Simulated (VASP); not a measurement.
OSZICAR of a VASP run on AlMg$_{31}$O$_{31}$:

OSZICAR:
```
...
RMM:  11    -0.374057576496E+03   -0.40901E-02   -0.26005E-02   633   0.324E-01    0.200E-01
RMM:  12    -0.374058497134E+03   -0.92064E-03   -0.32078E-03   632   0.132E-01    0.873E-02
RMM:  13    -0.374058795661E+03   -0.29853E-03   -0.13651E-03   632   0.961E-02    0.493E-02
RMM:  14    -0.374058779458E+03    0.16203E-04   -0.13561E-04   614   0.274E-02    0.262E-02
RMM:  15    -0.374058778781E+03    0.67700E-06   -0.19789E-04   612   0.294E-02    0.139E-02
RMM:  16    -0.374058779160E+03   -0.37942E-06   -0.14023E-05   395   0.821E-03
   1 F= -.37405878E+03 E0= -.37405878E+03  d E =-.374059E+03  mag=     2.0000
       N       E                     dE             d eps       ncg     rms          rms(c)
DAV:   1    -0.374578043256E+03   -0.51926E+00   -0.14653E+02   676   0.347E+01    0.191E+00
RMM:   2    -0.374902824076E+03   -0.32478E+00   -0.35551E+00   632   0.484E+00    0.147E+00
RMM:   3    -0.374896738356E+03    0.60857E-02   -0.21522E-01   633   0.127E+00    0.112E+00
RMM:   4    -0.374874147275E+03    0.22591E-01   -0.99601E-02   632   0.649E-01    0.906E-01
RMM:   5    -0.374865820253E+03    0.83270E-02   -0.13423E-02   633   0.258E-01    0.448E-01
RMM:   6    -0.374861485121E+03    0.43351E-02   -0.24173E-02   635   0.279E-01    0.407E-01
RMM:   7    -0.374860288507E+03    0.11966E-02   -0.33812E-03   632   0.131E-01    0.765E-02
RMM:   8    -0.374860318345E+03   -0.29838E-04   -0.61179E-04   620   0.512E-02    0.538E-02
RMM:   9    -0.374860295417E+03    0.22928E-04   -0.17050E-04   603   0.269E-02    0.209E-02
RMM:  10    -0.374860294886E+03    0.53169E-06   -0.43438E-05   500   0.146E-02
   2 F= -.37486029E+03 E0= -.37485522E+03  d E =-.801516E+00  mag=     2.0000
       N       E                     dE             d eps       ncg     rms          rms(c)
DAV:   1    -0.374903159941E+03   -0.42865E-01   -0.10516E+02   656   0.293E+01    0.196E+00
RMM:   2    -0.375146976348E+03   -0.24382E+00   -0.25983E+00   632   0.415E+00    0.861E-01
RMM:   3    -0.375136020832E+03    0.10956E-01   -0.15873E-01   633   0.111E+00    0.563E-01
RMM:   4    -0.375128593494E+03    0.74273E-02   -0.42947E-02   633   0.487E-01    0.251E-01
RMM:   5    -0.375129019674E+03   -0.42618E-03   -0.61003E-03   633   0.191E-01    0.105E-01
RMM:   6    -0.375129048732E+03   -0.29058E-04   -0.13914E-03   633   0.831E-02    0.601E-02
RMM:   7    -0.375129079219E+03   -0.30487E-04   -0.29489E-04   625   0.377E-02    0.318E-02
RMM:   8    -0.375129080341E+03   -0.11217E-05   -0.80901E-05   572   0.209E-02
   3 F= -.37512908E+03 E0= -.37512908E+03  d E =-.107030E+01  mag=     2.0000
       N       E                     dE             d eps       ncg     rms          rms(c)
DAV:   1    -0.375048744027E+03    0.80335E-01   -0.16656E+02   664   0.362E+01    0.194E+00
RMM:   2    -0.375370843161E+03   -0.32210E+00   -0.40306E+00   632   0.481E+00    0.899E-01
RMM:   3    -0.375355207579E+03    0.15636E-01   -0.22990E-01   633   0.129E+00    0.690E-01
RMM:   4    -0.375337321343E+03    0.17886E-01   -0.10598E-01   633   0.716E-01    0.252E-01
RMM:   5    -0.375336994299E+03    0.32704E-03   -0.74756E-03   634   0.216E-01    0.153E-01
RMM:   6    -0.375336943715E+03    0.50584E-04   -0.69539E-03   633   0.177E-01    0.125E-01
RMM:   7    -0.375336731026E+03    0.21269E-03   -0.67769E-04   630   0.615E-02    0.672E-02
RMM:   8    -0.375336801759E+03   -0.70733E-04   -0.17977E-03   632   0.874E-02    0.693E-02
RMM:   9    -0.375336706891E+03    0.94869E-04   -0.19243E-04   602   0.316E-02    0.327E-02
RMM:  10    -0.375336695302E+03    0.11589E-04   -0.21191E-04   597   0.304E-02    0.104E-02
RMM:  11    -0.375336694341E+03    0.96019E-06   -0.10095E-05   382   0.752E-03
   4 F= -.37533669E+03 E0= -.37533669E+03  d E =-.207614E+00  mag=     2.0000
       N       E                     dE             d eps       ncg     rms          rms(c)
DAV:   1    -0.375338010815E+03   -0.13155E-02   -0.35272E+00   688   0.524E+00    0.280E-01
RMM:   2    -0.375343976486E+03   -0.59657E-02   -0.77627E-02   632   0.665E-01    0.127E-01
RMM:   3    -0.375343523404E+03    0.45308E-03   -0.46231E-03   633   0.181E-01    0.895E-02
RMM:   4    -0.375343182553E+03    0.34085E-03   -0.17431E-03   632   0.889E-02    0.262E-02
RMM:   5    -0.375343193912E+03   -0.11360E-04   -0.18406E-04   594   0.313E-02    0.157E-02
RMM:   6    -0.375343195460E+03   -0.15479E-05   -0.47665E-05   495   0.138E-02
   5 F= -.37534320E+03 E0= -.37534320E+03  d E =-.214115E+00  mag=     2.0000
       N       E                     dE             d eps       ncg     rms          rms(c)
DAV:   1    -0.375390443901E+03   -0.47250E-01   -0.45919E+01   684   0.192E+01    0.109E+00
RMM:   2    -0.375486874846E+03   -0.96431E-01   -0.11867E+00   632   0.266E+00    0.560E-01
RMM:   3    -0.375481093087E+03    0.57818E-02   -0.67559E-02   632   0.702E-01    0.396E-01
RMM:   4    -0.375475120522E+03    0.59726E-02   -0.29264E-02   632   0.388E-01    0.111E-01
RMM:   5    -0.375475046450E+03    0.74072E-04   -0.28114E-03   633   0.124E-01    0.585E-02
RMM:   6    -0.375475076945E+03   -0.30494E-04   -0.10724E-03   633   0.644E-02    0.412E-02
RMM:   7    -0.375475067378E+03    0.95671E-05   -0.15871E-04   601   0.278E-02    0.232E-02
RMM:   8    -0.375475077089E+03   -0.97113E-05   -0.11599E-04   594   0.251E-02    0.169E-02
RMM:   9    -0.375475070831E+03    0.62581E-05   -0.23801E-05   413   0.106E-02
   6 F= -.37547507E+03 E0= -.37547507E+03  d E =-.131875E+00  mag=     2.0000
       N       E                     dE             d eps       ncg     rms          rms(c)
DAV:   1    -0.375475258734E+03   -0.18165E-03   -0.14853E-01   744   0.109E+00    0.617E-02
RMM:   2    -0.375475544593E+03   -0.28586E-03   -0.36134E-03   632   0.149E-01    0.301E-02
RMM:   3    -0.375475523887E+03    0.20706E-04   -0.20473E-04   628   0.389E-02    0.209E-02
RMM:   4    -0.375475505846E+03    0.18041E-04   -0.89452E-05   583   0.212E-02    0.572E-03
RMM:   5    -0.375475505973E+03   -0.12676E-06   -0.90302E-06   387   0.695E-03
   7 F= -.37547551E+03 E0= -.37547551E+03  d E =-.132311E+00  mag=     2.0000
       N       E                     dE             d eps       ncg     rms          rms(c)
DAV:   1    -0.375487445491E+03   -0.11940E-01   -0.66993E+00   704   0.757E+00    0.417E-01
RMM:   2    -0.375500512286E+03   -0.13067E-01   -0.16365E-01   632   0.107E+00    0.216E-01
RMM:   3    -0.375499699672E+03    0.81261E-03   -0.85883E-03   633   0.265E-01    0.157E-01
RMM:   4    -0.375498825458E+03    0.87421E-03   -0.45421E-03   633   0.156E-01    0.475E-02
RMM:   5    -0.375498790494E+03    0.34964E-04   -0.37532E-04   630   0.467E-02    0.232E-02
RMM:   6    -0.375498799143E+03   -0.86482E-05   -0.21292E-04   589   0.272E-02    0.199E-02
RMM:   7    -0.375498794402E+03    0.47410E-05   -0.30140E-05   452   0.123E-02
   8 F= -.37549879E+03 E0= -.37549879E+03  d E =-.232884E-01  mag=     2.0000
       N       E                     dE             d eps       ncg     rms          rms(c)
DAV:   1    -0.375498815220E+03   -0.16077E-04   -0.10056E-02   744   0.293E-01    0.201E-02
RMM:   2    -0.375498830302E+03   -0.15083E-04   -0.26443E-04   630   0.428E-02    0.792E-03
RMM:   3    -0.375498829079E+03    0.12235E-05   -0.16654E-05   394   0.111E-02    0.595E-03
RMM:   4    -0.375498827882E+03    0.11969E-05   -0.57672E-06   380   0.560E-03
   9 F= -.37549883E+03 E0= -.37549883E+03  d E =-.233219E-01  mag=     2.0000
       N       E                     dE             d eps       ncg     rms          rms(c)
DAV:   1    -0.375500369523E+03   -0.15404E-02   -0.13882E+00   704   0.343E+00    0.173E-01
RMM:   2    -0.375502610480E+03   -0.22410E-02   -0.28447E-02   632   0.453E-01    0.756E-02
RMM:   3    -0.375502409721E+03    0.20076E-03   -0.14675E-03   633   0.114E-01    0.536E-02
RMM:   4    -0.375502263306E+03    0.14641E-03   -0.68196E-04   632   0.579E-02    0.144E-02
RMM:   5    -0.375502265026E+03   -0.17194E-05   -0.55815E-05   548   0.186E-02
  10 F= -.37550227E+03 E0= -.37550227E+03  d E =-.343714E-02  mag=     2.0000
       N       E                     dE             d eps       ncg     rms          rms(c)
DAV:   1    -0.375502129285E+03    0.13402E-03   -0.17476E-01   736   0.122E+00    0.591E-02
RMM:   2    -0.375502415347E+03   -0.28606E-03   -0.36158E-03   632   0.162E-01    0.274E-02
RMM:   3    -0.375502390012E+03    0.25335E-04   -0.18655E-04   633   0.406E-02    0.199E-02
RMM:   4    -0.375502370552E+03    0.19459E-04   -0.91176E-05   578   0.210E-02    0.513E-03
RMM:   5    -0.375502370557E+03   -0.45075E-08   -0.79070E-06   382   0.677E-03
  11 F= -.37550237E+03 E0= -.37550237E+03  d E =-.354267E-02  mag=     2.0000
       N       E                     dE             d eps       ncg     rms          rms(c)
DAV:   1    -0.375502383779E+03   -0.13226E-04   -0.12199E-02   720   0.321E-01    0.173E-02
RMM:   2    -0.375502402773E+03   -0.18994E-04   -0.24826E-04   630   0.424E-02    0.727E-03
RMM:   3    -0.375502400861E+03    0.19124E-05   -0.13008E-05   388   0.107E-02    0.490E-03
RMM:   4    -0.375502399633E+03    0.12278E-05   -0.47680E-06   370   0.494E-03
  12 F= -.37550240E+03 E0= -.37550240E+03  d E =-.357175E-02  mag=     2.0000
       N       E                     dE             d eps       ncg     rms          rms(c)
DAV:   1    -0.375502761739E+03   -0.36088E-03   -0.22046E-01   696   0.136E+00    0.750E-02
RMM:   2    -0.375503198877E+03   -0.43714E-03   -0.51277E-03   632   0.188E-01    0.337E-02
RMM:   3    -0.375503185921E+03    0.12956E-04   -0.28050E-04   633   0.473E-02    0.242E-02
RMM:   4    -0.375503167403E+03    0.18518E-04   -0.10202E-04   592   0.240E-02    0.648E-03
RMM:   5    -0.375503167336E+03    0.67121E-07   -0.86117E-06   382   0.728E-03
  13 F= -.37550317E+03 E0= -.37550317E+03  d E =-.767703E-03  mag=     2.0000
```

Question: Which electronic solver shows in the log?

Answer: Each ionic step opens with blocked Davidson (DAV) and goes on with RMM-DIIS (RMM). The INCAR had ALGO = Fast.

Question: How was spin treated?

Answer: Collinear spin (ISPIN = 2): the summary line carries one mag value, 2.00 μB in the cell.

Question: Can the final energy be trusted as converged?

Answer: The calculation finished and met its thresholds. It stopped with EDIFF = 1E-5, NELM = 100, NSW = 70 and EDIFFG = -0.03 after 13 ionic steps (PBE GGA, plane waves, VASP's PBE PAW potentials (set 64)).  The cell is charged, with a uniform compensating background. The supercell is sampled at Γ alone, which is coarse: total energies, pressure and levels can be off, energies of defects by several tenths of an eV.

The cell is a supercell with a defect, built from MgO (rock salt): Al_Mg-vac_O, charge +1. The total moment is imposed (NUPDOWN), so this need not be the lowest spin state.
